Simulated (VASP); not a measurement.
# BeB2 (P-3m1) in VASP: a series of runs

Runs on BeB2. Level: PBEsol. Tasks: relaxation of cell and atoms.

All numbers are computed with VASP 6.6.1; they aren't measurements. Logs are shortened: lines on timing, memory, paths and dates and some standing lists are left out, and cuts for length are marked.

**1. The cell of the first run**

Symmetry: P-3m1, No. 164, trigonal system. The conventional cell has a = 2.324 Å, b = 2.324 Å, c = 4.450 Å, α = 90.00°, β = 90.00°, γ = 120.00°. Be (site symmetry -3m) has 6 B at 2.09 Å and 6 Be at 2.32 Å within 2.8 Å. B (site symmetry 3m) has 9 B at 1.83 to 2.32 Å and 3 Be at 2.09 Å within 2.4 Å.

**2. Relaxation of cell and atoms, PBEsol**

INCAR

```
  PREC = Accurate
  ENCUT = 600
  EDIFF = 1E-6
  ISMEAR = -1
  SIGMA = 0.1
  LREAL = F
  LASPH = T
  NELM = 100
  ALGO = Normal
  ISIF = 3
  LWAVE = F
  LCHARG = F
  GGA = PS
  IBRION = 2
  NSW = 80
  EDIFFG = -0.01
```

KPOINTS

```
Automatic mesh
0
Gamma
  21 21 10
```

POSCAR

```
BeB2
1.0
    2.3238210461      0.0000000000      0.0000000000
   -1.1619105231      2.0124880598      0.0000000000
    0.0000000000      0.0000000000      4.4504180066
Be B
1 2
Direct
    0.0000000000      0.0000000000      0.0000000000
    0.3333333333      0.6666666667      0.3594266233
    0.6666666667      0.3333333333      0.6405733767
```

Potentials or basis: VASP PAW PBE potentials, release 64 (Be, B).

Launch:

```
> cat potpaw_PBE.64/Be/POTCAR potpaw_PBE.64/B/POTCAR > POTCAR
> mpirun -np 1 vasp_std > vasp.out
```

OUTCAR:

```text
PREC = Accurate
   ENCUT = 600
   EDIFF = 1E-6
   ISMEAR = -1
   LREAL = F
   LASPH = T
   NELM = 100
   ISIF = 3
   GGA = PS
   IBRION = 2
   NSW = 80
   EDIFFG = -0.01

 ion  position               nearest neighbor table
   1  0.000  0.000  0.000-   2 2.09   3 2.09   3 2.09   2 2.09   3 2.09   2 2.09
   2  0.333  0.667  0.359-   3 1.83   3 1.83   3 1.83   1 2.09   1 2.09   1 2.09
   3  0.667  0.333  0.641-   2 1.83   2 1.83   2 1.83   1 2.09   1 2.09   1 2.09

  LATTYP: Found a hexagonal cell.
 ALAT       =     2.3238210461
 C/A-ratio  =     1.9151294004

  Lattice vectors:

 A1 = (   2.3238210461,   0.0000000000,   0.0000000000)
 A2 = (  -1.1619105231,   2.0124880598,   0.0000000000)
 A3 = (   0.0000000000,   0.0000000000,   4.4504180066)

Analysis of symmetry for initial positions (statically):
=====================================================================
 Subroutine PRICEL returns:
 Original cell was already a primitive cell.

 Routine SETGRP: Setting up the symmetry group for a
 hexagonal supercell.

 Subroutine GETGRP returns: Found 12 space group operations
 (whereof 12 operations were pure point group operations)
 out of a pool of 24 trial point group operations.

The static configuration has the point symmetry D_3d.

Analysis of symmetry for dynamics (positions and initial velocities):
=====================================================================
 Subroutine PRICEL returns:
 Original cell was already a primitive cell.

 Routine SETGRP: Setting up the symmetry group for a
 hexagonal supercell.

 Subroutine GETGRP returns: Found 12 space group operations
 (whereof 12 operations were pure point group operations)
 out of a pool of 24 trial point group operations.

The dynamic configuration has the point symmetry D_3d.

 Subroutine INISYM returns: Found 12 space group operations
 (whereof 12 operations are pure point group operations),
 and found     1 'primitive' translations

----------------------------------------------------------------------------------------

                                     Primitive cell

  volume of cell :      20.8131

  direct lattice vectors                    reciprocal lattice vectors
     2.323821046  0.000000000  0.000000000     0.430325735  0.248448679  0.000000000
    -1.161910523  2.012488060  0.000000000     0.000000000  0.496897358  0.000000000
     0.000000000  0.000000000  4.450418007     0.000000000  0.000000000  0.224697994

  length of vectors
     2.323821046  2.323821046  4.450418007     0.496897358  0.496897358  0.224697994

  position of ions in fractional coordinates (direct lattice)
     0.000000000  0.000000000  0.000000000
     0.333333333  0.666666667  0.359426623
     0.666666667  0.333333333  0.640573377

  ion indices of the primitive-cell ions
   primitive index   ion index
                 1           1
                 2           2
                 3           3

----------------------------------------------------------------------------------------

 KPOINTS: Automatic mesh

Automatic generation of k-mesh.
 Grid dimensions read from file:
 generate k-points for:   21   21   10

 Generating k-lattice:

  Cartesian coordinates                     Fractional coordinates (reciprocal lattice)
     0.020491702  0.011830889  0.000000000     0.047619048  0.000000000  0.000000000
     0.000000000  0.023661779  0.000000000     0.000000000  0.047619048  0.000000000
     0.000000000  0.000000000  0.022469799     0.000000000  0.000000000  0.100000000

  Length of vectors
     0.023661779  0.023661779  0.022469799

  Shift w.r.t. Gamma in fractional coordinates (k-lattice)
     0.000000000  0.000000000  0.000000000

 Subroutine IBZKPT returns following result:
 ===========================================

 Found    436 irreducible k-points:

 Following reciprocal coordinates:
            Coordinates               Weight
  0.000000  0.000000  0.000000      1.000000
  0.047619 -0.000000  0.000000      6.000000
  0.095238 -0.000000  0.000000      6.000000
  0.142857 -0.000000  0.000000      6.000000
  0.190476 -0.000000  0.000000      6.000000
  0.238095 -0.000000  0.000000      6.000000
[... 16 lines left out ...]
  0.142857  0.095238  0.000000     12.000000
  0.190476  0.095238  0.000000     12.000000
 [... further k-points ...]
   k-points           NKPTS =    436   k-points in BZ     NKDIM =    436   number of bands    NBANDS=      8
   number of dos      NEDOS =    301   number of ions     NIONS =      3
   total plane-waves  NPLWV =  14400
   dimension x,y,z NGX =    20 NGY =   20 NGZ =   36
   dimension x,y,z NGXF=    40 NGYF=   40 NGZF=   72
   ions per type =               1   2
   NGX,Y,Z   is equivalent  to a cutoff of  14.31, 14.31, 13.45 a.u.
   NGXF,Y,Z  is equivalent  to a cutoff of  28.62, 28.62, 26.90 a.u.
 SYSTEM =  unknown system
   PREC   = accura    normal or accurate (medium, high low for compatibility)
   ISTART =      0    job   : 0-new  1-cont  2-samecut
   ICHARG =      2    charge: 1-file 2-atom 10-const
   ISPIN  =      1    spin polarized calculation?
   LNONCOLLINEAR =      F non collinear calculations
   LSORBIT =      F    spin-orbit coupling
   LASPH  =      T    aspherical Exc in radial PAW
   ENCUT  =  600.0 eV  44.10 Ry    6.64 a.u.   4.64  4.64  8.89*2*pi/ulx,y,z
   NELM   =    100;   NELMIN=  2; NELMDL= -5     # of ELM steps
   EDIFF  = 0.1E-05   stopping-criterion for ELM
   LREAL  =      F    real-space projection
   EDIFFG = -.1E-01   stopping-criterion for IOM
   NSW    =     80    number of steps for IOM
   IBRION =      2    ionic relax: 0-MD 1-quasi-New 2-CG
   NFREE  =      1    steps in history (QN), initial steepest desc. (CG)
   ISIF   =      3    stress and relaxation
   ISYM   =      2    0-nonsym 1-usesym 2-fastsym
   POTIM  = 0.5000    time-step for ionic-motion
   TEBEG  =    0.0;   TEEND  =   0.0 temperature during run
   PSTRESS=    0.0 pullay stress
   NELECT =       8.0000    total number of electrons
   NUPDOWN=      -1.0000    fix difference up-down
   EMIN   =  10.00;   EMAX   =-10.00  energy-range for DOS
   EFERMI =   0.00;   METHOD = LEGACY
   ISMEAR =    -1;   SIGMA  =   0.10  broadening in eV -4-tet -1-fermi 0-gaus
   EFERMI_NEDOS =   21; number of points for ismear=-14 and -15
   IALGO  =     38    algorithm
   IMIX   =      4    mixing-type and parameters
     AMIX     =   0.40;   BMIX     =  1.00
     AMIX_MAG =   1.60;   BMIX_MAG =  1.00
  volume/ion in A,a.u.               =       6.94        46.82
  Fermi-wavevector in a.u.,A,eV,Ry     =   1.190308  2.249355 19.277174  1.416832
  Thomas-Fermi vector in A             =   2.326395
   LORBIT       =      0    0 simple, 1 ext, 2 COOP (PROOUT), +10 PAW based schemes
   GGA     = PS    functional components
   LHFCALC =     F    Hartree Fock is set to
   AEXX    =    0.0000 exact exchange contribution
   IVDW    =     0    specifies the selected vdW correction
   LEPSILON=     F    determine dielectric tensor
   LRPA    =     F    only Hartree local field effects (RPA)
 conjugate gradient relaxation of ions
 non-spin polarized calculation
  energy-cutoff  :      600.00
  volume of cell :       20.81
 maximum number of plane-waves:       726
 NGX is ok and might be reduce to    20
   NGX =  9   NGY =  9   NGZ = 17

--------------------------------------- Ionic step        1  -------------------------------------------

 number of electron       8.0000000 magnetization

 Free energy of the ion-electron system (eV)
  ---------------------------------------------------
  ext. energy  EPLUGINS =         0.00000000
  ---------------------------------------------------
  free energy    TOTEN  =       -15.98196562 eV

  energy without entropy =      -15.96346697  energy(sigma->0) =      -15.97271630

------------------------ aborting loop because EDIFF is reached ----------------------------------------

  FORCE on cell =-STRESS in cart. coord.  units (eV):
  Direction    XX          YY          ZZ          XY          YZ          ZX
  --------------------------------------------------------------------------------------
  -------------------------------------------------------------------------------------
  Total       -0.0198388     -0.0198388      0.1913386      0.0000000     -0.0000000     -0.0000000
  in kB       -1.5271732     -1.5271732     14.7291074      0.0000000     -0.0000000     -0.0000000
  external PRESSURE =       3.8915870 kB  Pullay stress =       0.0000000 kB
[... 133 lines left out ...]
  energy  without entropy=      -15.9643635147  energy(sigma->0) =      -15.97365158

--------------------------------------- Ionic step        5  -------------------------------------------

 number of electron       8.0000000 magnetization

 Free energy of the ion-electron system (eV)
  ---------------------------------------------------
  ext. energy  EPLUGINS =         0.00000000
  ---------------------------------------------------
  free energy    TOTEN  =       -15.98296322 eV

  energy without entropy =      -15.96438555  energy(sigma->0) =      -15.97367438

 E-fermi :   7.8741     XC(G=0): -11.8565

 val. band max:        7.8677539526   @ k =  -0.2857  -0.3810   0.1000
 cond. band min:       7.8759865524   @ k =   0.3810   0.1905   0.0000
 fundamental gap:      0.0082325998
 Fermi energy:         7.8741120099

 k-point     1 :       0.0000    0.0000    0.0000
  band No.  band energies     occupation
      1      -8.0819      2.00000
      2      -1.6687      2.00000
      3      -0.4178      2.00000
      4      15.8349      0.00000
      5      15.8349      0.00000
      6      16.9346      0.00000
      7      18.9613      0.00000
      8      18.9613      0.00000
[... 243 lines left out ...]
 k-point    24 :       0.1905    0.0952    0.0000
  band No.  band energies     occupation
      1      -6.2020      2.00000
      2       0.2249      2.00000
      3       1.2671      2.00000
      4       9.0301      0.00002
      5      11.1739      0.00000
      6      15.8944      0.00000
      7      17.4714      0.00000
      8      17.6511      0.00000

 [... further k-points ...]

------------------------ aborting loop because EDIFF is reached ----------------------------------------

  FORCE on cell =-STRESS in cart. coord.  units (eV):
  Direction    XX          YY          ZZ          XY          YZ          ZX
  --------------------------------------------------------------------------------------
  -------------------------------------------------------------------------------------
  Total        0.0009295      0.0009295      0.0046684     -0.0000000      0.0000000     -0.0000000
  in kB        0.0717222      0.0717222      0.3602202     -0.0000000      0.0000000     -0.0000000
  external PRESSURE =       0.1678882 kB  Pullay stress =       0.0000000 kB
[... 18 lines left out ...]
  FREE ENERGIE OF THE ION-ELECTRON SYSTEM (eV)
  ---------------------------------------------------
  free  energy   TOTEN  =       -15.9829632171 eV

  energy  without entropy=      -15.9643855477  energy(sigma->0) =      -15.97367438

 reached required accuracy - stopping structural energy minimisation
```

Wall time 77 s (1 thread of Intel Xeon 6975P-C (Granite Rapids), shared host); peak memory 0.21 GiB.

What came out:

```yaml
Free_energy: -15.9830 eV
Relaxed_volume: 6.92 Å³/atom
Relaxed_cell: a = 2.318 Å, b = 2.318 Å, c = 4.464 Å, α = 90.00°, β = 90.00°, γ = 120.00°
Space_group_after_relaxing_to_0.1_Å: P-3m1 (No. 164)
Energy_gained_by_relaxing: 0.3 meV/atom
Ionic_steps: 5
Pressure_after_relaxing: 0.0 GPa
Band_gap_on_the_k_mesh: zero (bands 4 and 5 overlap by 10.80 eV)
```

Step by step:
```csv
step,energy change (eV),largest force (eV/Å),pressure (GPa),volume (Å³)
1,0.0000,0.1026,0.39,20.81
2,-0.0008,0.0018,-0.66,20.86
3,-0.0008,0.0040,-0.59,20.86
4,-0.0010,0.0012,-0.18,20.79
5,-0.0010,0.0003,0.02,20.76
```

Final structure:
```
Be B
1.0
     2.31757    0.00000    0.00000
    -1.15879    2.00707    0.00000
     0.00000    0.00000    4.46387
Be B
1 2
Direct
  0.00000 0.00000 0.00000
  0.33333 0.66667 0.35799
  0.66667 0.33333 0.64201
```

Caveat: the PAW data sets were made with another functional, which shifts forces and pressure a little.

**3. Relaxation of cell and atoms, PBEsol**

This run uses another cell than the first one, of 8.60 Å³/atom.

INCAR

```
PREC = Accurate
ENCUT = 600
EDIFF = 1E-6
ISMEAR = -1
SIGMA = 0.1
LREAL = F
LASPH = T
NELM = 60
ALGO = Normal
ISIF = 3
LWAVE = F
LCHARG = F
GGA = PS
IBRION = 2
NSW = 80
EDIFFG = -0.01
```

KPOINTS

```
Automatic mesh
0
Gamma
  19 19 10
```

POSCAR

```
BeB2
1.0
    2.6500000000      0.0000000000      0.0000000000
   -1.3250000000      2.2949673200      0.0000000000
    0.0000000000      0.0000000000      4.2400000000
Be B
1 2
Direct
    0.0000000000      0.0000000000      0.0000000000
    0.3333333333      0.6666666667      0.2500000000
    0.6666666667      0.3333333333      0.7500000000
```

Potentials or basis: VASP PAW PBE potentials, release 64 (Be, B).

Launch:

```
> cat potpaw_PBE.64/Be/POTCAR potpaw_PBE.64/B/POTCAR > POTCAR
> mpirun -np 1 vasp_std > vasp.out
```

Wall time 4.3 min (1 thread of Intel Xeon 6975P-C (Granite Rapids), shared host); peak memory 0.23 GiB.

The run converged. Its results:

```yaml
Free_energy: -15.9833 eV
Relaxed_volume: 6.95 Å³/atom
Relaxed_cell: a = 2.325 Å, b = 2.325 Å, c = 4.453 Å, α = 90.00°, β = 90.00°, γ = 120.00°
Space_group_after_relaxing_to_0.1_Å: P-3m1 (No. 164)
Energy_gained_by_relaxing: 1108.9 meV/atom
Ionic_steps: 16
Pressure_after_relaxing: 0.1 GPa
Band_gap_on_the_k_mesh: zero (bands 4 and 5 overlap by 10.29 eV)
```

Forces in eV/Å, atoms in the order of the input:
```
Be   0.000  0.000  0.000
B    0.000  0.000 -0.003
B    0.000  0.000  0.003
```

Step by step:
| step | energy change (eV) | largest force (eV/Å) | pressure (GPa) | volume (Å³) |
| --- | --- | --- | --- | --- |
| 1 | 0.0000 | 3.1997 | 2.34 | 25.79 |
| 2 | -1.0037 | 3.2264 | -13.51 | 26.26 |
| 3 | -2.5166 | 0.3961 | -20.37 | 27.70 |
| 4 | -2.5582 | 0.2881 | -24.33 | 27.46 |
| 5 | -2.5035 | 2.9519 | 12.49 | 23.00 |
| 6 | -2.7830 | 1.0735 | -10.89 | 25.16 |
| 7 | -2.9604 | 0.7605 | -7.53 | 23.73 |
| 8 | -3.0459 | 0.1743 | 0.41 | 21.91 |
| 9 | -3.1404 | 0.7545 | 4.12 | 21.00 |
| 10 | -3.1568 | 1.0033 | 6.10 | 20.60 |
| 11 | -3.3031 | 0.3849 | 1.87 | 20.74 |
| 12 | -3.3261 | 0.0487 | -0.14 | 20.80 |
| 13 | -3.3262 | 0.0710 | -0.01 | 20.80 |
| 14 | -3.3265 | 0.0318 | 0.27 | 20.80 |
| 15 | -3.3265 | 0.0051 | 0.45 | 20.80 |
| 16 | -3.3266 | 0.0026 | 0.12 | 20.84 |

Final structure:
```yaml
crystal:
  lattice:
    - [2.32467, 0.00000, 0.00000]
    - [-1.16233, 2.01322, 0.00000]
    - [0.00000, 0.00000, 4.45277]
  atoms:
    - { symbol: Be, position: [0.00000, 0.00000, 0.00000] }
    - { symbol: B, position: [0.33333, 0.66667, 0.35941] }
    - { symbol: B, position: [0.66667, 0.33333, 0.64059] }
```

Levels at points of the mesh, in eV from the Fermi level:
```
           k point  band 1  band 2  band 3  band 4  band 5  band 6  band 7  band 8
(0.00, 0.00, 0.00)  -15.85   -9.39   -8.13    7.89    7.89    9.21   11.10   11.10
(0.00, 0.00, 0.50)  -15.47  -11.88   -4.07    3.00    7.92    7.92   11.37   11.37
```

Caveat: the volume moved by over 15 % at a fixed basis, so the end points are rough; the PAW data sets were made with another functional, which shifts forces and pressure a little.

The gap in the log of VASP goes by the Fermi energy; the results here count the filled bands.